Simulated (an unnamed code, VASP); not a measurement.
# Te2Mo in two plane-wave programs

One calculation is typed for both programs; each brings its own data sets. How far apart do they land? The cell is taken from a series of runs on this material, whose earlier steps may have relaxed, scaled, displaced or heated it; both programs get it as it stands.

Program: the unnamed code. Level of theory: plane waves, with VASP 6.6.1 beside it; PBEsol. Results are calculated unless marked as measured.

## (1) The starting structure

The cell holds 3 atoms: 1 Mo and 2 Te. Its edges and angles: a = 3.361 Å, b = 3.361 Å, c = 30.424 Å, α = 90.0°, β = 90.0°, γ = 120.0°. Vacuum lies along c.

## (2) VASP: zone-centre phonons, PBEsol

Second derivatives magnify differences that forces hide, and they need a tight electronic threshold.

Lines of VASP's logs that name or quote its potential files are left out.

Input file INCAR:

```
SYSTEM = Te2Mo
PREC = Accurate
ENCUT = 500
EDIFF = 1E-08
NELM = 120
ISMEAR = 1
SIGMA = 0.2
LREAL = .FALSE.
ALGO = Normal
GGA = PS
NBANDS = 19
LASPH = .TRUE.
LORBIT = 11
LWAVE = .FALSE.
LCHARG = .FALSE.
ISIF = 2
IBRION = 8
GGA_COMPAT = .FALSE.
NELMDL = -8
KPAR = 2
```

Input file POSCAR:

```
Te2Mo
1.0
    3.3610107705      0.0000000000      0.0000000000
   -1.6805053853      2.9107207097      0.0000000000
    0.0000000000      0.0000000000     30.4240000000
Mo Te
1 2
Direct
    0.0000000000      0.0000000000      0.3286878780
    0.3333333333      0.6666666667      0.3909668739
    0.6666666667      0.3333333333      0.2664088821
```

Input file KPOINTS:

```
Automatic mesh
0
Gamma
15 15 1
0 0 0
```

Potentials, in the order of the species: Mo_sv and Te (PBE family, release 64).

Command:

```sh
$ mpirun -np 2 vasp_std
```

Numbers of over 12 decimals in the logs are rounded to 6 here.

The log of the run:

```text
[banner, memory and clock lines left out]
running    2 mpi-ranks, on    1 nodes
 distrk:  each k-point on    1 cores,    2 groups
 distr:  one band on    1 cores,    1 groups

 POSCAR found type information on POSCAR MoTe
 POSCAR found :  2 types and       3 ions
|                                                                             |
|               ----> ADVICE to this user running VASP <----                  |
|                                                                             |
|     You enforced a specific xc type in the INCAR file but a different       |
|     [... a line on the potential file left out ...]
|     I HOPE YOU KNOW WHAT YOU ARE DOING!                                     |
|                                                                             |

 LDA part: xc-table for (Slater+PW92), standard interpolation
 POSCAR, INCAR and KPOINTS ok, starting setup
 FFT: planning ... GRIDC
 FFT: planning ... GRID_SOFT
 FFT: planning ... GRID
 WAVECAR not read
 entering main loop
       N       E                     dE             d eps       ncg     rms          rms(c)
DAV:   1     0.131991354664E+03    0.13199E+03   -0.12073E+04  1458   0.972E+02
DAV:   2    -0.907859723383E+01   -0.14107E+03   -0.13810E+03  1450   0.197E+02
DAV:   3    -0.195955812941E+02   -0.10517E+02   -0.10377E+02  1415   0.470E+01
DAV:   4    -0.198241106078E+02   -0.22853E+00   -0.22799E+00  1512   0.710E+00
DAV:   5    -0.198267858541E+02   -0.26752E-02   -0.26739E-02  1488   0.841E-01
DAV:   6    -0.198268425980E+02   -0.56744E-04   -0.56742E-04  1515   0.993E-02
DAV:   7    -0.198268434864E+02   -0.88841E-06   -0.88819E-06  1486   0.121E-02
DAV:   8    -0.198268435119E+02   -0.25406E-07   -0.25103E-07  1526   0.155E-03    0.172E+01
DAV:   9    -0.193091950744E+02    0.51765E+00   -0.30960E+00  1086   0.108E+01    0.635E+00
DAV:  10    -0.193394952389E+02   -0.30300E-01   -0.39659E+00  1099   0.858E+00    0.412E+00
DAV:  11    -0.190846214279E+02    0.25487E+00   -0.15363E+00  1070   0.595E+00    0.158E+00
DAV:  12    -0.190902358268E+02   -0.56144E-02   -0.85615E-02  1231   0.153E+00    0.103E+00
DAV:  13    -0.190818165208E+02    0.84193E-02   -0.56584E-02  1126   0.140E+00    0.228E-01
DAV:  14    -0.190816835448E+02    0.13298E-03   -0.20668E-03  1201   0.304E-01    0.115E-01
[...]
DAV:  25    -0.190824776750E+02   -0.28910E-05   -0.27210E-08  1098   0.499E-04    0.699E-04
DAV:  26    -0.190824792901E+02   -0.16151E-05   -0.25910E-08  1117   0.413E-04    0.613E-04
DAV:  27    -0.190824807760E+02   -0.14859E-05   -0.32154E-08   979   0.800E-04    0.552E-04
DAV:  28    -0.190824810251E+02   -0.24911E-06    0.53259E-10   981   0.188E-04    0.339E-04
DAV:  29    -0.190824812170E+02   -0.19191E-06   -0.73897E-10   921   0.249E-04    0.684E-05
DAV:  30    -0.190824812382E+02   -0.21191E-07    0.25270E-09   840   0.520E-05    0.806E-05
DAV:  31    -0.190824812558E+02   -0.17562E-07    0.25858E-09   760   0.354E-05    0.627E-06
DAV:  32    -0.190824812599E+02   -0.41264E-08    0.26446E-09   719   0.155E-05
   1 F= -.19082481E+02 E0= -.19085277E+02  d E =0.838576E-02
 Linear response reoptimize wavefunctions to high precision
DAV:   1    -0.190824812619E+02   -0.19904E-08    0.26824E-09   798   0.113E-05
DAV:   2    -0.190824812619E+02   -0.47294E-10    0.26782E-09   693   0.344E-06
DAV:   3    -0.190824812619E+02   -0.72760E-11    0.26823E-09   644   0.175E-06
 Linear response DOF=           4
 Linear response progress:
  Degree of freedom:   1/  4
       N       E                     dE             d eps       ncg     rms          rms(c)
RMM:   1    -0.774335289194E+00   -0.77434E+00    0.41983E+00  2608   0.212E+01
RMM:   2    -0.572576344262E+00    0.20176E+00   -0.30867E-01  3692   0.380E+00    0.115E-01
RMM:   3    -0.573176921014E+00   -0.60058E-03   -0.58213E-03  4780   0.507E-01    0.583E-02
RMM:   4    -0.572488050257E+00    0.68887E-03   -0.46086E-04  5412   0.138E-01    0.240E-02
RMM:   5    -0.572299513828E+00    0.18854E-03   -0.85545E-05  5511   0.457E-02    0.446E-03
RMM:   6    -0.572346021329E+00   -0.46508E-04   -0.26090E-05  5262   0.163E-02    0.185E-03
RMM:   7    -0.572357282170E+00   -0.11261E-04   -0.14462E-05  5550   0.711E-03    0.126E-03
RMM:   8    -0.572374452139E+00   -0.17170E-04   -0.33905E-06  4957   0.395E-03    0.670E-04
RMM:   9    -0.572378810519E+00   -0.43584E-05   -0.47470E-06  5287   0.195E-03    0.850E-05
RMM:  10    -0.572378631582E+00    0.17894E-06   -0.16369E-06  5808   0.102E-03    0.858E-05
RMM:  11    -0.572379658837E+00   -0.10273E-05   -0.57486E-07  5501   0.594E-04    0.410E-05
RMM:  12    -0.572380612411E+00   -0.95357E-06   -0.10632E-06  5404   0.363E-04    0.993E-06
RMM:  13    -0.572380783004E+00   -0.17059E-06   -0.20423E-07  6070   0.192E-04    0.914E-06
RMM:  14    -0.572381091227E+00   -0.30822E-06   -0.24065E-07  5373   0.124E-04    0.229E-06
RMM:  15    -0.572381033199E+00    0.58028E-07   -0.58640E-08  5396   0.691E-05    0.398E-06
RMM:  16    -0.572381121539E+00   -0.88341E-07   -0.11412E-07  5477   0.449E-05    0.258E-06
RMM:  17    -0.572381181216E+00   -0.59676E-07   -0.76752E-08  5672   0.284E-05    0.117E-06
RMM:  18    -0.572381203803E+00   -0.22587E-07   -0.44078E-08  5717   0.169E-05    0.767E-07
RMM:  19    -0.572381237226E+00   -0.33423E-07   -0.30543E-08  5342   0.118E-05    0.287E-07
RMM:  20    -0.572381228739E+00    0.84862E-08    0.17383E-09  3626   0.689E-06    0.325E-07
 first order change of Fermi-energy   0.31545E-04
 force on displaced ion       1 direction 1 :  -8.829   0.000   0.000
 Linear response progress:
  Degree of freedom:   2/  4
       N       E                     dE             d eps       ncg     rms          rms(c)
RMM:   1    -0.931155454941E+00   -0.93116E+00    0.47314E+00  1065   0.217E+01
RMM:   2    -0.736124757654E+00    0.19503E+00   -0.32035E-01  1573   0.366E+00    0.142E-01
RMM:   3    -0.736311477786E+00   -0.18672E-03   -0.49102E-03  1929   0.507E-01    0.824E-02
RMM:   4    -0.735706021077E+00    0.60546E-03   -0.44782E-04  2182   0.138E-01    0.452E-02
RMM:   5    -0.735381624352E+00    0.32440E-03   -0.73420E-05  1990   0.489E-02    0.154E-02
RMM:   6    -0.735368430893E+00    0.13193E-04   -0.18534E-05  2277   0.198E-02    0.557E-03
RMM:   7    -0.735390220559E+00   -0.21790E-04   -0.61530E-06  2013   0.950E-03    0.348E-03
RMM:   8    -0.735395530624E+00   -0.53101E-05   -0.18767E-07  2153   0.351E-03    0.253E-03
RMM:   9    -0.735394216438E+00    0.13142E-05    0.10609E-06  2343   0.136E-03    0.313E-03
RMM:  10    -0.735400330089E+00   -0.61137E-05    0.47602E-07  2009   0.108E-03    0.121E-03
RMM:  11    -0.735401624403E+00   -0.12943E-05    0.84065E-09  2271   0.534E-04    0.544E-04
RMM:  12    -0.735402146110E+00   -0.52171E-06    0.16593E-08  2374   0.256E-04    0.368E-04
RMM:  13    -0.735402948199E+00   -0.80209E-06   -0.53904E-08  2136   0.234E-04    0.852E-05
RMM:  14    -0.735403284624E+00   -0.33643E-06    0.18837E-07  2210   0.165E-04    0.596E-05
RMM:  15    -0.735403218360E+00    0.66264E-07    0.10328E-08  2025   0.107E-04    0.582E-05
RMM:  16    -0.735403324363E+00   -0.10600E-06    0.59079E-08  2125   0.718E-05    0.724E-05
RMM:  17    -0.735403149498E+00    0.17486E-06    0.27739E-08  1999   0.457E-05    0.183E-05
RMM:  18    -0.735403122449E+00    0.27049E-07    0.99464E-10  2218   0.169E-05    0.440E-06
RMM:  19    -0.735403109785E+00    0.12664E-07   -0.62913E-09  2175   0.891E-06    0.274E-06
RMM:  20    -0.735403113558E+00   -0.37729E-08    0.28691E-09  1711   0.525E-06    0.200E-06
 first order change of Fermi-energy  -0.15569E-02
 force on displaced ion       1 direction 3 :   0.000  -0.000 -15.793
 Linear response progress:
  Degree of freedom:   3/  4
       N       E                     dE             d eps       ncg     rms          rms(c)
RMM:   1    -0.380162479413E-01   -0.38016E-01   -0.17204E-02 10572   0.906E-01
RMM:   2    -0.346366579681E-01    0.33796E-02   -0.38427E-03  7269   0.293E-01    0.675E-02
RMM:   3    -0.346912148525E-01   -0.54557E-04   -0.27278E-04  7359   0.705E-02    0.378E-02
RMM:   4    -0.346961029531E-01   -0.48881E-05   -0.22353E-05  7604   0.219E-02    0.232E-02
RMM:   5    -0.347049107775E-01   -0.88078E-05   -0.71901E-06  7208   0.148E-02    0.248E-03
RMM:   6    -0.346992688109E-01    0.56420E-05   -0.31434E-07  7895   0.375E-03    0.782E-04
RMM:   7    -0.346966755929E-01    0.25932E-05    0.98011E-08  7877   0.952E-04    0.530E-04
RMM:   8    -0.346963539110E-01    0.32168E-06    0.28499E-09  7452   0.358E-04    0.343E-04
RMM:   9    -0.346961896175E-01    0.16429E-06    0.40790E-08  7286   0.206E-04    0.698E-05
RMM:  10    -0.346961926099E-01   -0.29924E-08    0.24097E-09  8313   0.649E-05    0.344E-05
 first order change of Fermi-energy   0.13094E-03
 force on displaced ion       2 direction 1 :  -5.196   0.000  -0.001
 Linear response progress:
  Degree of freedom:   4/  4
       N       E                     dE             d eps       ncg     rms          rms(c)
RMM:   1    -0.963444888068E-01   -0.96344E-01    0.21737E-02  2515   0.115E+00
RMM:   2    -0.914093817785E-01    0.49351E-02   -0.64709E-03  1777   0.370E-01    0.204E-01
RMM:   3    -0.913529877650E-01    0.56394E-04   -0.98136E-04  1603   0.174E-01    0.185E-01
RMM:   4    -0.912963869999E-01    0.56601E-04   -0.22552E-04  1611   0.856E-02    0.112E-01
RMM:   5    -0.913474008906E-01   -0.51014E-04   -0.12900E-04  1613   0.649E-02    0.916E-02
RMM:   6    -0.913226926811E-01    0.24708E-04   -0.86745E-05  1600   0.560E-02    0.834E-03
RMM:   7    -0.913249321927E-01   -0.22395E-05   -0.83647E-06  1845   0.148E-02    0.805E-03
RMM:   8    -0.913231870243E-01    0.17452E-05   -0.72017E-07  1704   0.450E-03    0.310E-03
RMM:   9    -0.913243006743E-01   -0.11136E-05   -0.98486E-08  1776   0.142E-03    0.279E-03
RMM:  10    -0.913270427590E-01   -0.27421E-05   -0.45567E-08  1675   0.889E-04    0.548E-04
RMM:  11    -0.913279810243E-01   -0.93827E-06   -0.51502E-08  1752   0.301E-04    0.226E-04
RMM:  12    -0.913304201104E-01   -0.24391E-05   -0.14593E-07  1807   0.579E-04    0.347E-04
RMM:  13    -0.913308586883E-01   -0.43858E-06   -0.97493E-08  1860   0.146E-04    0.497E-04
RMM:  14    -0.913314103817E-01   -0.55169E-06   -0.32300E-08  1866   0.250E-04    0.492E-05
RMM:  15    -0.913315306262E-01   -0.12024E-06    0.23897E-08  1882   0.104E-04    0.814E-05
RMM:  16    -0.913315206839E-01    0.99424E-08   -0.34049E-09  1911   0.842E-05    0.842E-05
 first order change of Fermi-energy  -0.38389E+00
 force on displaced ion       2 direction 3 :   0.000  -0.000 -10.518
 Linear response finished
```

Parts of OUTCAR (step 2):

```text
ion  position               nearest neighbor table
   1  0.000  0.000  0.329-   3 2.71   2 2.71   3 2.71   2 2.71   3 2.71   2 2.71
   2  0.333  0.667  0.391-   1 2.71   1 2.71   1 2.71
   3  0.667  0.333  0.266-   1 2.71   1 2.71   1 2.71

  LATTYP: Found a hexagonal cell.
 ALAT       =     3.3610107705
 C/A-ratio  =     9.0520388292

 Subroutine GETGRP returns: Found 12 space group operations
 (whereof  6 operations were pure point group operations)

The static configuration has the point symmetry C_3v.
 The point group associated with its full space group is D_3d.

 Found     27 irreducible k-points:

   k-points           NKPTS =     27   k-points in BZ     NKDIM =     27   number of bands    NBANDS=     19

   dimension x,y,z NGX =    28 NGY =   28 NGZ =  224
   dimension x,y,z NGXF=    56 NGYF=   56 NGZF=  448

   ENCUT  =  500.0 eV  36.75 Ry    6.06 a.u.   6.13  6.13 55.47*2*pi/ulx,y,z

   NELECT =      26.0000    total number of electrons

 k-points in reciprocal lattice and weights: Automatic mesh
   0.00000000  0.00000000  0.00000000       0.004
   0.06666667  0.00000000  0.00000000       0.027
   0.13333333  0.00000000  0.00000000       0.027
   0.20000000 -0.00000000  0.00000000       0.027
   0.26666667  0.00000000  0.00000000       0.027
   0.33333333  0.00000000  0.00000000       0.027
   0.40000000  0.00000000  0.00000000       0.027
   0.46666667  0.00000000  0.00000000       0.027
   0.06666667  0.06666667  0.00000000       0.027
[...]
0.33333333  0.26666667  0.00000000       0.053
   0.33333333  0.33333333  0.00000000       0.009

 average (electrostatic) potential at core
       1 -82.6987       2 -95.6051       3 -95.6051

  Total        1.4638249      1.4638249      0.0960505     -0.0000000      0.0000000     -0.0000000
  in kB        7.8797595      7.8797595      0.5170390     -0.0000000      0.0000000     -0.0000000
  external PRESSURE =       5.4255193 kB  Pullay stress =       0.0000000 kB

  energy-cutoff  :      500.00
  volume of cell :      297.64
      direct lattice vectors                 reciprocal lattice vectors
     3.361010771  0.000000000  0.000000000     0.297529543  0.171778762  0.000000000
    -1.680505385  2.910720710  0.000000000     0.000000000  0.343557524  0.000000000
     0.000000000  0.000000000 30.424000000     0.000000000  0.000000000  0.032868788

 POSITION                                       TOTAL-FORCE (eV/Angst)
 -----------------------------------------------------------------------------------
      0.00000      0.00000     10.00000         0.000000      0.000000     -0.000000
     -0.00000      1.94048     11.89478        -0.000000     -0.000000      0.027612
      1.68051      0.97024      8.10522         0.000000      0.000000     -0.027612
 -----------------------------------------------------------------------------------
    total drift:                               -0.000000     -0.000000      0.000049

 Eigenvectors and eigenvalues of the dynamical matrix
 ----------------------------------------------------

   1 f  =    7.438437 THz    46.737075 2PiTHz  248.119535 cm-1    30.762888 meV
             X         Y         Z           dx          dy          dz
      0.000000  0.000000 10.000000    -0.000000   -0.000000   -0.852713
     -0.000000  1.940480 11.894776    -0.000000   -0.000000    0.369378
      1.680505  0.970240  8.105224     0.000000    0.000000    0.369378

   2 f  =    5.564579 THz    34.963282 2PiTHz  185.614382 cm-1    23.013240 meV
             X         Y         Z           dx          dy          dz
      0.000000  0.000000 10.000000     0.311354   -0.793363   -0.000000
     -0.000000  1.940480 11.894776    -0.135128    0.344321   -0.000000
      1.680505  0.970240  8.105224    -0.135128    0.344321    0.000000

   3 f  =    5.564579 THz    34.963282 2PiTHz  185.614382 cm-1    23.013240 meV
             X         Y         Z           dx          dy          dz
      0.000000  0.000000 10.000000     0.793363    0.311354    0.000000
     -0.000000  1.940480 11.894776    -0.344321   -0.135128    0.000000
      1.680505  0.970240  8.105224    -0.344321   -0.135128   -0.000000

   4 f  =    5.019280 THz    31.537069 2PiTHz  167.425176 cm-1    20.758067 meV
             X         Y         Z           dx          dy          dz
      0.000000  0.000000 10.000000    -0.000000   -0.000000   -0.000000
     -0.000000  1.940480 11.894776    -0.000000    0.000000    0.707107
      1.680505  0.970240  8.105224     0.000000    0.000000   -0.707107

   5 f  =    3.380997 THz    21.243429 2PiTHz  112.777910 cm-1    13.982672 meV
             X         Y         Z           dx          dy          dz
      0.000000  0.000000 10.000000    -0.000000    0.000000    0.000000
     -0.000000  1.940480 11.894776    -0.258325    0.658231    0.000000
      1.680505  0.970240  8.105224     0.258325   -0.658231    0.000000

   6 f  =    3.380997 THz    21.243429 2PiTHz  112.777910 cm-1    13.982672 meV
             X         Y         Z           dx          dy          dz
      0.000000  0.000000 10.000000     0.000000    0.000000   -0.000000
     -0.000000  1.940480 11.894776     0.658231    0.258325   -0.000000
      1.680505  0.970240  8.105224    -0.658231   -0.258325   -0.000000

   7 f/i=    0.002553 THz     0.016040 2PiTHz    0.085155 cm-1     0.010558 meV
             X         Y         Z           dx          dy          dz
      0.000000  0.000000 10.000000    -0.517554   -0.075966   -0.000000
     -0.000000  1.940480 11.894776    -0.596258   -0.087519   -0.000000
      1.680505  0.970240  8.105224    -0.596258   -0.087519   -0.000000

   8 f/i=    0.002553 THz     0.016040 2PiTHz    0.085155 cm-1     0.010558 meV
             X         Y         Z           dx          dy          dz
      0.000000  0.000000 10.000000     0.075966   -0.517554    0.000000
     -0.000000  1.940480 11.894776     0.087519   -0.596258    0.000000
      1.680505  0.970240  8.105224     0.087519   -0.596258    0.000000

   9 f/i=    0.002874 THz     0.018058 2PiTHz    0.095867 cm-1     0.011886 meV
             X         Y         Z           dx          dy          dz
      0.000000  0.000000 10.000000    -0.000000    0.000000    0.522379
     -0.000000  1.940480 11.894776    -0.000000    0.000000    0.602959
      1.680505  0.970240  8.105224    -0.000000    0.000000    0.602959

 ELASTIC MODULI CONTR FROM IONIC RELAXATION (kBar)
 Direction    XX          YY          ZZ          XY          YZ          ZX
 --------------------------------------------------------------------------------
 XX         -92.5872    -45.9902   -187.4158      0.0000     72.4509     -0.0000
 YY         -45.9902    -92.5872   -187.4158      0.0000    -72.4509      0.0000
 ZZ        -187.4158   -187.4158   -506.9324      0.0000     -0.0000     -0.0000
 XY           0.0000      0.0000      0.0000    -23.2985      0.0000     65.9433
 YZ          72.4509    -72.4509     -0.0000      0.0000   -225.2994      0.0000
 ZX          -0.0000      0.0000     -0.0000     65.9433      0.0000   -186.6436
 --------------------------------------------------------------------------------
```

(Part 1 of 2 ends here.)

[Lines on the potential files, build, host, timing and source positions are cut from VASP's logs without a mark.]

[Logs are printed without paths, hosts, clocks, repeated set-up lines and the standing remarks that a program may print on its own settings, such as how far it seeks lower states.]

[Hosts, paths, dates, database ids (printed as entryN), source tags and the programs' standing remarks are cut or masked in the printed files.]

[VASP runs that did not converge can be left out without a line of their own.]
